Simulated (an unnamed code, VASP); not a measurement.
## SnSeS (1T-SnSSe bilayer, like faces together): VASP beside the unnamed code

Aim: how closely do two programs agree when they are given the same cell, functional and k mesh? The structure shown is the start of the unnamed-code relaxation below; VASP solves that cell, so the two are compared at the walk's first step.

Method: plane waves, with VASP 6.6.1 beside it; PBE with D3(BJ), in the unnamed code.

## Step 1: Set-up

The cell holds 6 atoms: 2 Se, 2 Sn and 2 S. Its edges and angles: a = 3.785 Å, b = 3.785 Å, c = 45.196 Å, α = 90.0°, β = 90.0°, γ = 120.0°. Vacuum lies along c.

## Step 2: unnamed code: relaxation, PBE with D3(BJ)

The unnamed code runs on its default PAW (the set named soft_2) files.

The two programs are compared at the cell with which this relaxation starts, whose forces are those of its first step.

input.yaml

```yaml
crystal:
  lattice:
    - [3.785, 0.0, 0.0]
    - [-1.8925, 3.2779061533, 0.0]
    - [0.0, 0.0, 45.1957420403]
  atoms:
    - { symbol: Se, position: [0.6666666667, 0.3333333333, 0.4214998834] }
    - { symbol: Sn, position: [0.0, 0.0, 0.4470209564] }
    - { symbol: S, position: [0.3333333333, 0.6666666667, 0.4668110328] }
    - { symbol: Se, position: [0.0, 0.0, 0.5785001166] }
    - { symbol: Sn, position: [0.3333333333, 0.6666666667, 0.5529790436] }
    - { symbol: S, position: [0.6666666667, 0.3333333333, 0.5331889672] }
  periodic: [true, true, false]
kpoints:
  mp_grid: { grid: [12, 12, 1] }
hamiltonian:
  xc: pbe
  dispersion: d3bj
scf:
  occupations: { method: fermi_dirac, width: 0.05 }
  convergence: { dr2_threshold: 1.0e-09 }
relax:
  f_tol: 0.004
  max_steps: 90
  cell: {}
output:
  write_potential: true
  write_density: true
  volumetric_format: npy
```

Command:

```sh
dft run input.yaml --threads 4 --pin off --max-ram 6144MiB --backend cpu --events-out ev --progress --plain --runs-dir out
```

Numbers of over 12 decimals in the logs are rounded to 6 here.

The log of the run:

```text
Warning: relax.cell: scf.convergence.dr2_threshold = 1e-9 eV is looser than the 2.05293565833e-10 eV advised for a relaxation that steers and ends on the stress (1e-10 eV for each atom of the cell: 6, times the square of relax.cell.stress_2d_tol = 0.05 N/m over 17.1 Å (the atoms' height at the walk's start and 5 Å past either face), 2.925e-2 GPa, over a crystal's default 0.05). What an SCF threshold leaves in a stress goes as its square root, and in the free energy as the threshold itself, and one threshold admits the most on a small cell: [figures from the program's tests cut] Set scf.convergence.dr2_threshold to 2.05293565833e-10 eV or tighter. [rest of the remark cut]
Engine: dft, x86_64-unknown-linux-gnu
Pseudopotentials: kind: paw
Pseudopotential: Se, paw, valence charge 16, recommended cutoff 420 eV (normal), Se.paw
Pseudopotential: Sn, paw, valence charge 14, recommended cutoff 420 eV (normal), Sn.paw
Pseudopotential: S, paw, valence charge 6, recommended cutoff 420 eV (normal), S.paw
Functional definition: PBE
  parameter kappa = 0.804
  parameter beta = 0.066725
  exchange = pbe_x(kappa = kappa, mu = beta*pi^2/3)
  correlation = pbe_c(beta = beta)
Crystal: 6 atoms, lattice volume = 560.738 Å³
Basis set: ecut = 420 eV, 10987 PW (Γ), exchange–correlation on 54×54×640 points (8 copies of the dense FFT grid, shifted against one another)
Bands: 44, of which v1, the nominal top of the filled ones, is band 36 counted from 1 (35 counted from 0)
Symmetry: 6 space group operations
Space group: P3m1 (ITA 156), of the structure as read, at distance tolerance 8.2e-5 Å
k-points: 19 of 144 (time reversal used)
Non-local potential: Se, projectors of the file, l = 0: 2, l = 1: 2, l = 2: 3, l = 3: 1
Non-local potential: Sn, projectors of the file, l = 0: 2, l = 1: 2, l = 2: 2, l = 3: 2
Non-local potential: S, projectors of the file, l = 0: 2, l = 1: 2, l = 2: 2
PAW form: soft (Blöchl's): semilocal exchange-correlation on the pseudo side does not see the compensation charge
PAW one-centre angular grid: Se, 590 points (default); XC on 64 Gauss nodes
PAW one-centre angular grid: Sn, 590 points (default); XC on 64 Gauss nodes
PAW one-centre angular grid: S, 110 points (default); XC on 64 Gauss nodes
Initial density: superposition of atomic densities (neutral atoms: chi_scale 0, normalization atom), corrected by the library's trained network
Initial wavefunctions: pseudopotential atomic-orbital guess
Functional: x = pbe(κ = 0.804, μ = 0.219515), c = pbe(β = 0.066725)
SCF iter   1: F=—  HF=-24789.266421 eV  |F-HF|=—  |Δ(HF+E_count)|=         —  Δρ=2.29e-3  dr2=4.81e-2  ethr=1.77e-3  ⟨swp⟩=16.9  Hψ=5948  notcnv=0  defer=18
preconditioner: auto → Resta (q_TF=auto, 1.938 Å⁻¹)  ε∞=1.5  [insulator: Δε(μ)=1.128 eV  Ē_g=16.736 eV  σ=0.050 eV  W_gap=1.00  n_scr=56 (ndim 8)  ℏωp=11.3 eV  f_vac=0.760  D(μ)=0.00/eV (n_scr^D=0)  ε∞_Penn≈1.5  vacuum switching on, ρ_ref=2.0e-2 e/Å³]
SCF iter   2: F=—  HF=-24789.251184 eV  |F-HF|=—  |Δ(HF+E_count)|=   1.52e-2  Δρ=6.81e-4  dr2=6.01e-3  ethr=6.68e-5  ⟨swp⟩=3.8  Hψ=2008  notcnv=0  defer=58
SCF iter   3: F=—  HF=-24789.251730 eV  |F-HF|=—  |Δ(HF+E_count)|=   5.45e-4  Δρ=4.76e-4  dr2=8.66e-3  ethr=8.35e-6  ⟨swp⟩=3.9  Hψ=2004  notcnv=0  defer=58
SCF iter   4: F=—  HF=-24789.250559 eV  |F-HF|=—  |Δ(HF+E_count)|=   1.17e-3  Δρ=2.24e-4  dr2=2.72e-4  ethr=8.35e-6  ⟨swp⟩=2.7  Hψ=1099  notcnv=0  defer=58
SCF iter   5: F=—  HF=-24789.250734 eV  |F-HF|=—  |Δ(HF+E_count)|=   1.75e-4  Δρ=7.73e-5  dr2=1.11e-4  ethr=3.78e-7  ⟨swp⟩=3.2  Hψ=1621  notcnv=0  defer=58
SCF iter   6: F=—  HF=-24789.250726 eV  |F-HF|=—  |Δ(HF+E_count)|=   7.87e-6  Δρ=4.08e-5  dr2=2.22e-5  ethr=1.54e-7  ⟨swp⟩=3.0  Hψ=1239  notcnv=0  defer=58
SCF iter   7: F=—  HF=-24789.250599 eV  |F-HF|=—  |Δ(HF+E_count)|=   1.27e-4  Δρ=1.75e-5  dr2=1.49e-6  ethr=3.08e-8  ⟨swp⟩=2.9  Hψ=1364  notcnv=0  defer=58
SCF iter   8: F=—  HF=-24789.250652 eV  |F-HF|=—  |Δ(HF+E_count)|=   5.35e-5  Δρ=5.30e-6  dr2=1.78e-7  ethr=2.07e-9  ⟨swp⟩=3.3  Hψ=1732  notcnv=0  defer=58
SCF iter   9: F=—  HF=-24789.250652 eV  |F-HF|=—  |Δ(HF+E_count)|=   1.27e-7  Δρ=1.53e-6  dr2=1.86e-8  ethr=2.47e-10  ⟨swp⟩=3.2  Hψ=1468  notcnv=0  defer=58
SCF iter  10: F=—  HF=-24789.250652 eV  |F-HF|=—  |Δ(HF+E_count)|=   1.05e-8  Δρ=4.97e-7  dr2=1.47e-9  ethr=2.58e-11  ⟨swp⟩=3.4  Hψ=1723  notcnv=0  defer=58
[...]
SCF iter   8: F=-24794.452491 eV  HF=-24794.452491 eV  |F-HF|=3.49e-10  |Δ(HF+E_count)|=  7.28e-12  Δρ=8.27e-8  dr2=3.64e-11  ethr=1.39e-12  ⟨swp⟩=9.0  Hψ=4564  notcnv=0
SCF 10 converged in 8 iterations: F = -24794.452491 eV  dr2 = 3.64e-11
relax step  10: F+E_penalty+E_count = -24794.45249064 eV  Δ(F+E_penalty+E_count) = -3.433e-5 eV  max|allowed force component| = 4.171e-4 eV/Å  Δτ_max = 0.0012 Å  P = -0.007 N/m  Ω = 550.204 Å³  energy of the carried Pulay correction = +1.959e-5 eV  fix = [c, alpha, beta]  reactions: c -0.000 N/m  (8 SCF iters, accepted)
iter 1 solved again at ethr=6.75e-7 eV; its pass at ethr=3.10e-3 eV (dr2=4.86e-4 eV) is discarded
SCF iter   1: F=—  HF=-24794.452392 eV  |F-HF|=—  |Δ(HF+E_count)|=         —  Δρ=1.25e-6  dr2=1.10e-8  ethr=6.75e-7  ⟨swp⟩=5.5  Hψ=8376  notcnv=0
eigensolver tolerance schedule: the retry pair's looser diagonalisation over-reported the residual by 44330.28 of it (diagonalisation noise at an unbounded share of the residual, at the tolerance the schedule requests for it); recorded, not acted on — ethr = c·dr2/N_el stays at c = 1.0e-1
SCF iter   2: F=—  HF=-24794.452471 eV  |F-HF|=—  |Δ(HF+E_count)|=   7.92e-5  Δρ=9.88e-7  dr2=1.48e-8  ethr=1.52e-11  ⟨swp⟩=6.3  Hψ=3310  notcnv=0
SCF iter   3: F=—  HF=-24794.452471 eV  |F-HF|=—  |Δ(HF+E_count)|=   3.53e-9  Δρ=5.50e-7  dr2=3.10e-9  ethr=1.52e-11  ⟨swp⟩=2.3  Hψ=1077  notcnv=0
SCF iter   4: F=—  HF=-24794.452471 eV  |F-HF|=—  |Δ(HF+E_count)|=  1.35e-10  Δρ=4.43e-7  dr2=1.69e-9  ethr=4.30e-12  ⟨swp⟩=2.6  Hψ=1237  notcnv=0
SCF iter   5: F=-24794.452471 eV  HF=-24794.452471 eV  |F-HF|=3.97e-10  |Δ(HF+E_count)|=  3.67e-10  Δρ=2.84e-7  dr2=4.70e-10  ethr=1.39e-12  ⟨swp⟩=14.7  Hψ=6119  notcnv=0
SCF 11 converged in 5 iterations: F = -24794.452471 eV  dr2 = 4.70e-10
relax step  11: F+E_penalty+E_count = -24794.45247132 eV  Δ(F+E_penalty+E_count) = +1.932e-5 eV  max|allowed force component| = 4.188e-4 eV/Å  Δτ_max = 0.0000 Å  P = -0.007 N/m  Ω = 550.204 Å³  fix = [c, alpha, beta]  reactions: c -0.000 N/m  stress off target by 7.41e-3 N/m on what of the cell is left free  SCF on the basis re-selected at this cell (its energy is not comparable with the rows above)  (5 SCF iters)
basis re-selected at this cell: Δ(F+E_penalty+E_count) = +1.932e-5 eV, ΔP = +0.000 N/m vs the last step (what re-selecting the basis moved, of the pressure what is left beyond the Pulay correction that the steps carried, after the strain that the cell walked since its last selection, with what the two solves' SCF thresholds leave and, on support functions, any second-order correction that the steps lacked; it is no m [...]
WARN: The output density's exchange-correlation potential varies sharply where the density is thin. Do not read a vacuum level from v_tot or v_xc, or from such a field of the output density. On a cell that repeats whose density bears no net charge and no dipole along the vacuum's axis use v_es (v_loc + v_h of the components); under efield.dipole_correction with no amplitude use v_es + v_field, which holds any externa [...]
SCF converged after 5 iterations
Free energy (F): -24794.452471 eV
Harris-Foulkes:  -24794.452471 eV  (|F-HF|=3.97e-10)
Internal energy: -24794.452448 eV  (E = F + TS)
E sigma→0 (E₀):  -24794.452460 eV
Entropy (-TS):   -0.000023 eV (-0.004 meV/atom)
Fermi energy:    -5.530133 eV
--- Per-component energies (eV) ---
  E_band       = -1948.347937
  E_kinetic    = 824.249155
  E_local      = -286382.754924  (includes V_loc(G=0)·N_el)
  E_nonlocal   = -1195.651338
  E_hartree    = 142832.227918
  E_xc         = -1163.978306
  E_vxc        = -559.282340  (∫ρ·V_xc dr)
  E_paw        = -13306.680847  (= ΣΔE_a)
  E_vpaw       = -299.359974  (= ΣTr[D̂ρ^β])
  E_aug_tail   = -0.001201  (compensation charges beyond the density's cutoff)
  E_ewald      = 133599.873661
  E_disp       = -1.736566  (pairwise vdW)
  E_smearing   = -0.000023  (= −TS)
  E_closure    = -0.000000  (closes the sum)
  Σ components = -24794.452471   (vs F -24794.452471, Δ=0.00e0)
--- Forces (eV/Å), atoms counted from 1 ---
  atom   1  Se     0.00000000    -0.00000000    -0.00009413
  atom   2  Sn     0.00000000    -0.00000000     0.00041891
  atom   3  S      0.00000000     0.00000000    -0.00041168
  atom   4  Se     0.00000000    -0.00000000     0.00006459
  atom   5  Sn     0.00000000     0.00000000    -0.00030083
  atom   6  S      0.00000000     0.00000000     0.00032378
  max |Σ_I F_I| component: 6.49e-7 eV/Å
--- 2D stress c σ (N/m, compression-positive) ---
       -0.007408       0.000000      -0.000000
        0.000000      -0.007408       0.000000
       -0.000000       0.000000      -0.000000
  P = ½ c Tr σ = -0.0074 N/m
--- Band table (eV; the first three rows and the last of 19) ---
  k-point 0: bands = [... 32 lower, -6.0211, -6.0211, -5.9757, -5.9757, -4.4756, -3.7890, -2.7559, -2.6373, ... 4 higher]
  k-point 1: bands = [... 32 lower, -6.4489, -6.3893, -6.0401, -5.9876, -4.0656, -3.6393, -2.3220, -2.2125, ... 4 higher]
  k-point 2: bands = [... 32 lower, -7.1945, -6.4778, -6.1259, -6.0424, -3.7263, -3.6197, -1.9820, -1.7988, ... 4 higher]
  k-point 18: bands = [... 32 lower, -7.2871, -7.0725, -6.9247, -6.6555, -4.0137, -3.9787, -0.8681, -0.5991, ... 4 higher]
  the weakly bound empty levels are not read free of the cell's end (no_gap_told)
--- Relaxed structure (9 steps of the walk, 9 accepted, 2 SCFs on fresh bases) ---
  F+E_penalty+E_count = -24794.45247132 eV   max|allowed force component| = 4.188e-4 eV/Å   (the final SCF, on the basis selected at the relaxed cell)
  cell:  # Å, volume = 550.2037 Å³
    - [3.749278, 0, 0]
    - [-1.874639, 3.246970, 0]
    - [0, 0, 45.1957420403]
  atoms:
    - { symbol: Se, position: [0.666667, 0.333333, 0.400924] }
    - { symbol: Sn, position: [-1.57232677119803e-17, 0, 0.436750] }
    - { symbol: S, position: [0.333333, 0.666667, 0.469028] }
    - { symbol: Se, position: [3.146983281840072e-17, 0, 0.599058] }
    - { symbol: Sn, position: [0.333333, 0.666667, 0.563272] }
    - { symbol: S, position: [0.666667, 0.333333, 0.530968] }
```

Wall time 81 s (4 threads of Intel Xeon Platinum 8559C (Emerald Rapids), shared host); peak memory 1.3 GiB.

## Step 3: VASP: single point, PBE with D3(BJ), start cell

The same cell, functional, mesh and smearing now go to VASP, with its own data sets.

Lines of VASP's logs that name or quote its potential files are left out.

INCAR

```
SYSTEM = SnSeS
PREC = Accurate
ENCUT = 400
EDIFF = 1E-06
NELM = 120
ISMEAR = -1
SIGMA = 0.05
LREAL = .FALSE.
ALGO = Normal
GGA = PE
IVDW = 12
NBANDS = 32
LORBIT = 11
LWAVE = .FALSE.
LCHARG = .FALSE.
ISIF = 2
LDIPOL = .TRUE.
IDIPOL = 3
DIPOL = 0.5 0.5 0.5
LVHAR = .TRUE.
LASPH = .TRUE.
GGA_COMPAT = .FALSE.
EFERMI = MIDGAP
NELMDL = -8
KPAR = 2
```

POSCAR

```
SnSeS
1.0
    3.7850000000      0.0000000000      0.0000000000
   -1.8925000000      3.2779060000      0.0000000000
    0.0000000000      0.0000000000     45.1957420000
Se Sn S
2 2 2
Direct
    0.6666666158      0.3333332316      0.4214998838
    0.9999999491      0.9999998983      0.5785001162
    0.9999999491      0.9999998983      0.4470209605
    0.3333332825      0.6666665649      0.5529790395
    0.3333332825      0.6666665649      0.4668110328
    0.6666666158      0.3333332316      0.5331889672
```

KPOINTS

```
Automatic mesh
0
Gamma
12 12 1
0 0 0
```

Potentials, in the order of the species: Se, Sn_d and S (PBE family, release 64).

Command:

```sh
mpirun -np 2 vasp_std
```

The log of the run:

```text
[banner, memory and clock lines left out]
running    2 mpi-ranks, on    1 nodes
 distrk:  each k-point on    1 cores,    2 groups
 distr:  one band on    1 cores,    1 groups

 POSCAR found type information on POSCAR SeSnS
 POSCAR found :  3 types and       6 ions
 LDA part: xc-table for (Slater+PW92), standard interpolation
 POSCAR, INCAR and KPOINTS ok, starting setup
 FFT: planning ... GRIDC
 FFT: planning ... GRID_SOFT
 FFT: planning ... GRID
 WAVECAR not read
 entering main loop
       N       E                     dE             d eps       ncg     rms          rms(c)
DAV:   1     0.400743856936E+03    0.40074E+03   -0.19735E+04  1552   0.107E+03
DAV:   2     0.312249698658E+02   -0.36952E+03   -0.36305E+03  1648   0.266E+02
DAV:   3    -0.187580109632E+02   -0.49983E+02   -0.49706E+02  1456   0.123E+02
DAV:   4    -0.207411810371E+02   -0.19832E+01   -0.19758E+01  1600   0.283E+01
DAV:   5    -0.208015289376E+02   -0.60348E-01   -0.60320E-01  1720   0.449E+00
DAV:   6    -0.208039403750E+02   -0.24114E-02   -0.24111E-02  1824   0.839E-01
DAV:   7    -0.208040011412E+02   -0.60766E-04   -0.60763E-04  1856   0.111E-01
DAV:   8    -0.208040020507E+02   -0.90956E-06   -0.90970E-06  1616   0.155E-02    0.159E+01
DAV:   9    -0.196542830284E+02    0.11497E+01   -0.19822E+00  1696   0.143E+01    0.101E+01
DAV:  10    -0.195559711766E+02    0.98312E-01   -0.16279E+00  1888   0.806E+00    0.180E+00
DAV:  11    -0.195060577373E+02    0.49913E-01   -0.38009E-01  1608   0.591E+00    0.877E-01
DAV:  12    -0.195071089907E+02   -0.10513E-02   -0.17852E-02  1720   0.108E+00    0.394E-01
DAV:  13    -0.195068212597E+02    0.28773E-03   -0.19799E-03  1872   0.394E-01    0.349E-01
DAV:  14    -0.195069873028E+02   -0.16604E-03   -0.62361E-04  1520   0.144E-01    0.206E-01
[...]
DAV:  21    -0.195072370963E+02   -0.45067E-04   -0.28886E-06  1168   0.419E-03    0.244E-03
DAV:  22    -0.195072512298E+02   -0.14134E-04   -0.80528E-07  1048   0.381E-03    0.739E-03
DAV:  23    -0.195072620667E+02   -0.10837E-04   -0.58930E-07  1008   0.403E-03    0.274E-03
DAV:  24    -0.195072635393E+02   -0.14726E-05   -0.88675E-08  1064   0.175E-03    0.143E-03
DAV:  25    -0.195072659257E+02   -0.23865E-05   -0.27476E-08   984   0.110E-03    0.860E-04
DAV:  26    -0.195072686724E+02   -0.27467E-05   -0.29184E-08   992   0.619E-04    0.414E-04
DAV:  27    -0.195072698125E+02   -0.11401E-05   -0.14021E-08  1008   0.682E-04    0.261E-04
DAV:  28    -0.195072707756E+02   -0.96309E-06   -0.15958E-08   984   0.621E-04
   1 F= -.21443738E+02 E0= -.21443737E+02  d E =-.872453E-06
```

(Continued in part 2 of 2.)

[Lines on the potential files, build, host, timing and source positions are cut from VASP's logs without a mark.]

[Logs are printed without paths, hosts, clocks, repeated set-up lines and the standing remarks that a program may print on its own settings, such as how far it seeks lower states.]

[Hosts, paths, dates, database ids (printed as entryN), source tags and the programs' standing remarks are cut or masked in the printed files.]

[VASP runs that did not converge can be left out without a line of their own.]
